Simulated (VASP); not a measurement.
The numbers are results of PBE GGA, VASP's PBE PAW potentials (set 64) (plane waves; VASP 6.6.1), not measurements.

The input files of a VASP run:

INCAR:
```
SIGMA=0.1   ! width (eV)
LASPH=.TRUE.
SYSTEM=AlB2
ISIF=4   ! ions and shape, fixed volume
IBRION=2
LCHARG=.FALSE.
EDIFF=1E-7   ! SCF stop (eV)
EDIFFG=-0.01
NSW=30   ! most ionic steps
ENCUT=520
LREAL=.FALSE.
ISMEAR=1
PREC=Accurate
GGA=PE
ALGO=Normal
LWAVE=.FALSE.
NELM=100
```

### POSCAR
```
AlB2
1.0
  1.4879762423  -2.5772499932   0.0000000000
  1.4879762423   2.5772499932   0.0000000000
  0.0000000000   0.0000000000   3.2589602079
Al B
1 2
direct
  0.0000000000   1.0000000000   0.0000000000
  0.3333330000   0.6666670000   0.5000000000
  0.6666670000   0.3333330000   0.5000000000
```

KPOINTS:
```
Automatic mesh
0
Gamma
12 12 9
0 0 0
```

POTCAR, in this order: Al B (PBE.64 set). Program: vasp_std.

What VASP printed:

**OSZICAR**
```
       N       E                     dE             d eps       ncg     rms          rms(c)
DAV:   1     0.635152662973E+01    0.63515E+01   -0.39125E+03  1624   0.869E+02
DAV:   2    -0.186080031068E+02   -0.24960E+02   -0.23836E+02  2232   0.125E+02
DAV:   3    -0.188980157263E+02   -0.29001E+00   -0.26684E+00  1976   0.159E+01
DAV:   4    -0.188993313052E+02   -0.13156E-02   -0.13152E-02  2456   0.763E-01
DAV:   5    -0.188993322033E+02   -0.89808E-06   -0.89854E-06  2104   0.109E-02    0.566E+00
DAV:   6    -0.174811622262E+02    0.14182E+01   -0.30902E+00  1752   0.105E+01    0.266E+00
DAV:   7    -0.172686674109E+02    0.21249E+00   -0.10593E+00  2040   0.612E+00    0.910E-01
DAV:   8    -0.172661298310E+02    0.25376E-02   -0.18691E-02  1704   0.143E+00    0.203E-01
DAV:   9    -0.172657198594E+02    0.40997E-03   -0.24038E-03  2032   0.305E-01    0.739E-02
DAV:  10    -0.172657239046E+02   -0.40452E-05   -0.52505E-05  2048   0.686E-02    0.273E-02
DAV:  11    -0.172657246052E+02   -0.70059E-06   -0.25280E-06  2216   0.146E-02    0.424E-03
DAV:  12    -0.172657245155E+02    0.89750E-07   -0.58866E-08  1720   0.218E-03
   1 F= -.17265725E+02 E0= -.17265686E+02  d E =-.172657E+02
       N       E                     dE             d eps       ncg     rms          rms(c)
DAV:   1    -0.172673965335E+02   -0.16719E-02   -0.36467E-02  2192   0.169E+00    0.125E-01
DAV:   2    -0.172665882728E+02    0.80826E-03   -0.20096E-03  1912   0.312E-01    0.598E-02
DAV:   3    -0.172664498841E+02    0.13839E-03   -0.67498E-04  1976   0.162E-01    0.186E-02
DAV:   4    -0.172664450646E+02    0.48195E-05   -0.19197E-05  1848   0.385E-02    0.626E-03
DAV:   5    -0.172664446782E+02    0.38646E-06   -0.17123E-06  1960   0.878E-03    0.225E-03
DAV:   6    -0.172664446545E+02    0.23683E-07   -0.14217E-07  1544   0.288E-03
   2 F= -.17266445E+02 E0= -.17266411E+02  d E =-.720139E-03
       N       E                     dE             d eps       ncg     rms          rms(c)
DAV:   1    -0.172667869738E+02   -0.34230E-03   -0.38739E-03  2176   0.550E-01    0.405E-02
DAV:   2    -0.172667005539E+02    0.86420E-04   -0.21662E-04  1904   0.102E-01    0.192E-02
DAV:   3    -0.172666865055E+02    0.14048E-04   -0.70405E-05  1952   0.523E-02    0.602E-03
DAV:   4    -0.172666863829E+02    0.12259E-06   -0.19706E-06  1840   0.124E-02    0.201E-03
DAV:   5    -0.172666864075E+02   -0.24582E-07   -0.17620E-07  1648   0.283E-03
   3 F= -.17266686E+02 E0= -.17266683E+02  d E =-.961892E-03
```

OUTCAR:
```
------------------------ aborting loop because EDIFF is reached ----------------------------------------
  FORCE on cell =-STRESS in cart. coord.  units (eV):
  Direction    XX          YY          ZZ          XY          YZ          ZX
  --------------------------------------------------------------------------------------
  Total        0.8878435      0.8878432      0.8911844      0.0000000     -0.0000000     -0.0000000
  in kB       56.9095841     56.9095633     57.1237328      0.0000000     -0.0000000     -0.0000000
  external PRESSURE =      56.9809601 kB  Pullay stress =       0.0000000 kB
  volume of cell :       25.00
      direct lattice vectors                 reciprocal lattice vectors
     1.490718653 -2.581999975  0.000000000     0.335408696 -0.193648336  0.000000000
     1.490718653  2.581999975 -0.000000000     0.335408696  0.193648336  0.000000000
    -0.000000000  0.000000000  3.246980516    -0.000000000  0.000000000  0.307978442
 POSITION                                       TOTAL-FORCE (eV/Angst)
 -----------------------------------------------------------------------------------
      0.00000     -0.00000      0.00000        -0.000000     -0.000000     -0.000000
      1.49072      0.86067      1.62349         0.000000      0.000000      0.000000
      1.49072     -0.86067      1.62349         0.000000     -0.000000     -0.000000
 -----------------------------------------------------------------------------------
    total drift:                                0.000000     -0.000000      0.000000
  FREE ENERGIE OF THE ION-ELECTRON SYSTEM (eV)
  ---------------------------------------------------
  free  energy   TOTEN  =       -17.2666864075 eV

  energy  without entropy=      -17.2666768086  energy(sigma->0) =      -17.26668321

 reached required accuracy - stopping structural energy minimisation
```
(Selected blocks of OUTCAR.)

### CONTCAR
```
AlB2
   1.00000000000000
     1.4907186526013960   -2.5819999753597545    0.0000000000000000
     1.4907186526013960    2.5819999753597545   -0.0000000000000000
    -0.0000000000000000    0.0000000000000000    3.2469805162690797
  Al              B
     1     2
Direct
     0.0000000000000000    0.0000000000000000    0.0000000000000000
     0.3333330000000032    0.6666669999999968    0.5000000000000000
     0.6666669999999968    0.3333330000000032    0.5000000000000000
```

The compound is AlB2 in the AlB2 type structure. This cell is one point of a volume scan, at 0.97 of the reference volume. Symmetry was kept, so distortions that lower it aren't found. The electron count is odd and the run is not spin-polarised, which forces a metal.
